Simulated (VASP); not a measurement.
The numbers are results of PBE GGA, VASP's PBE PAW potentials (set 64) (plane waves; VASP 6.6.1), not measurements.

The input files of a VASP run:

### POSCAR
```
Zn
1
    1.3387267469    -2.3187431773     0.0000000000
    1.3387267469     2.3187431773     0.0000000000
    0.0000000000     0.0000000000     4.8652461350
Zn
2
Direct
  0.3333330000   0.6666670000   0.2500000000
  0.6666670000   0.3333330000   0.7500000000
```

File KPOINTS:
```
Automatic mesh
0
Gamma
20 20 8
0 0 0
```

**INCAR**
```
GGA=PE
EDIFF=1E-5
LREAL=.FALSE.   # projection in real space or not
LCHARG=.FALSE.
LMAXMIX=4   # l cut-off of mixed one-centre charges
EDIFFG=-0.03
LWAVE=.FALSE.
SYSTEM=Zn
ISIF=2   # forces and stress, cell fixed
ALGO=Fast   # Davidson, then RMM-DIIS
ENCUT=400   # plane-wave cut-off (eV)
NSW=20
LASPH=.TRUE.
PREC=Normal
NELM=100
NELMIN=4
ISMEAR=1   # Methfessel-Paxton
SIGMA=0.1   # width (eV)
IBRION=2   # conjugate gradients
```

POTCAR, in this order: Zn (PBE.64 set). Program: vasp_std.

The run wrote:

**OUTCAR**
```
 ion  position               nearest neighbor table
   1  0.333  0.667  0.250-   2 2.88   2 2.88   2 2.88   2 2.88   2 2.88   2 2.88
   2  0.667  0.333  0.750-   1 2.88   1 2.88   1 2.88   1 2.88   1 2.88   1 2.88
  LATTYP: Found a hexagonal cell.
 ALAT       =     2.6774538698
 C/A-ratio  =     1.8171166980
 Subroutine PRICEL returns:
 Original cell was already a primitive cell.
 Subroutine GETGRP returns: Found 24 space group operations
The static configuration has the point symmetry D_3d.
 The point group associated with its full space group is D_6h.
The dynamic configuration has the point symmetry D_3d.
 Subroutine INISYM returns: Found 24 space group operations
 Subroutine IBZKPT returns following result:
 Found    220 irreducible k-points:

 Following reciprocal coordinates:
            Coordinates               Weight
  0.000000  0.000000  0.000000      1.000000
  0.050000  0.000000  0.000000      6.000000
  0.100000  0.000000  0.000000      6.000000
  0.150000  0.000000  0.000000      6.000000
  0.200000  0.000000  0.000000      6.000000
  0.250000  0.000000  0.000000      6.000000
  0.300000  0.000000  0.000000      6.000000
  0.350000  0.000000  0.000000      6.000000
  0.400000 -0.000000  0.000000      6.000000
  0.450000  0.000000  0.000000      6.000000
  0.500000  0.000000  0.000000      3.000000
  0.050000  0.050000  0.000000      6.000000
  0.100000  0.050000  0.000000     12.000000
  0.150000  0.050000  0.000000     12.000000
  0.200000  0.050000  0.000000     12.000000
  0.250000  0.050000  0.000000     12.000000
  0.300000  0.050000  0.000000     12.000000
  0.350000  0.050000  0.000000     12.000000
  0.400000  0.050000  0.000000     12.000000
  0.450000  0.050000  0.000000     12.000000
  0.100000  0.100000  0.000000      6.000000
  0.150000  0.100000  0.000000     12.000000
...
```

OSZICAR:
```
       N       E                     dE             d eps       ncg     rms          rms(c)
DAV:   1     0.846407934107E+02    0.84641E+02   -0.11084E+04  7296   0.201E+03
DAV:   2    -0.182303973842E+00   -0.84823E+02   -0.83663E+02  7248   0.274E+02
DAV:   3    -0.241640737387E+01   -0.22341E+01   -0.22315E+01  8744   0.554E+01
DAV:   4    -0.242217040338E+01   -0.57630E-02   -0.57628E-02  8304   0.287E+00
DAV:   5    -0.242217921034E+01   -0.88070E-05   -0.88071E-05  8656   0.905E-02    0.404E+00
RMM:   6    -0.222512905068E+01    0.19705E+00   -0.93154E-01  7040   0.133E+01    0.311E+00
RMM:   7    -0.221645980397E+01    0.86692E-02   -0.26653E-02  7040   0.276E+00    0.155E+00
RMM:   8    -0.221145820350E+01    0.50016E-02   -0.63213E-03  7040   0.766E-01    0.106E-01
RMM:   9    -0.221148158625E+01   -0.23383E-04   -0.16820E-03  7040   0.691E-01    0.100E-01
RMM:  10    -0.221144170185E+01    0.39884E-04   -0.29408E-04  7038   0.209E-01    0.660E-03
RMM:  11    -0.221144389290E+01   -0.21911E-05   -0.20159E-05  4247   0.608E-02
   1 F= -.22114439E+01 E0= -.22114867E+01  d E =-.221144E+01
```

### OUTCAR
```
------------------------ aborting loop because EDIFF is reached ----------------------------------------
  FORCE on cell =-STRESS in cart. coord.  units (eV):
  Direction    XX          YY          ZZ          XY          YZ          ZX
  --------------------------------------------------------------------------------------
  Total       -0.1810790     -0.1810790     -0.0418362      0.0000000      0.0000000      0.0000000
  in kB       -9.6050396     -9.6050432     -2.2191346      0.0000000      0.0000000      0.0000000
  external PRESSURE =      -7.1430725 kB  Pullay stress =       0.0000000 kB
  volume of cell :       30.21
      direct lattice vectors                 reciprocal lattice vectors
     1.338726747 -2.318743177  0.000000000     0.373489214 -0.215634058  0.000000000
     1.338726747  2.318743177  0.000000000     0.373489214  0.215634058  0.000000000
     0.000000000  0.000000000  4.865246135     0.000000000  0.000000000  0.205539447
 POSITION                                       TOTAL-FORCE (eV/Angst)
 -----------------------------------------------------------------------------------
      1.33873      0.77292      1.21631        -0.000000     -0.000000      0.000000
      1.33873     -0.77292      3.64893         0.000000      0.000000      0.000000
 -----------------------------------------------------------------------------------
    total drift:                                0.000013      0.000074      0.000004
  FREE ENERGIE OF THE ION-ELECTRON SYSTEM (eV)
  ---------------------------------------------------
  free  energy   TOTEN  =        -2.2114438929 eV

  energy  without entropy=       -2.2115723953  energy(sigma->0) =       -2.21148673

 reached required accuracy - stopping structural energy minimisation
```
(Selected blocks of OUTCAR.)

The compound is Zn in the hcp structure. The cell comes from an earlier relaxation and was held fixed here. It isn't quite at equilibrium at these settings: a pressure of about -7 kB remains, mostly from stress in the basal plane.
